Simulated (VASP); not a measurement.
# Ni3Ge (space group Pm-3m): computed properties

The numbers are results of r2SCAN meta-GGA, VASP's PBE PAW potentials (set 64) (plane waves; VASP), not measurements.

- space group = Pm-3m (221)
- cell = a = 3.5303 Å, b = 3.5303 Å, c = 3.5303 Å, α = 90.00°, β = 90.00°, γ = 90.00°
- volume per atom = 11.00 Å³/atom
- band gap (over mesh and band path) = none (metal, semimetal or under 0.01 eV)
- band gap with spin-orbit coupling = none (metallic)
- density = 9.39 g/cm³

```xyz
4
Lattice="3.5303 0.0000 0.0000 0.0000 3.5303 0.0000 0.0000 0.0000 3.5303" Properties=species:S:1:pos:R:3 pbc="T T T"
Ni     1.7652     0.0000     1.7652
Ni     0.0000     1.7652     1.7652
Ni     1.7652     1.7652     0.0000
Ge     0.0000     0.0000     0.0000
```

The structure comes from a computed database's Ni3Ge entry (Pm-3m); how it stands against other phases isn't given here. The cell was not relaxed at this level. The run is not spin-polarised, so no magnetic state was tried.
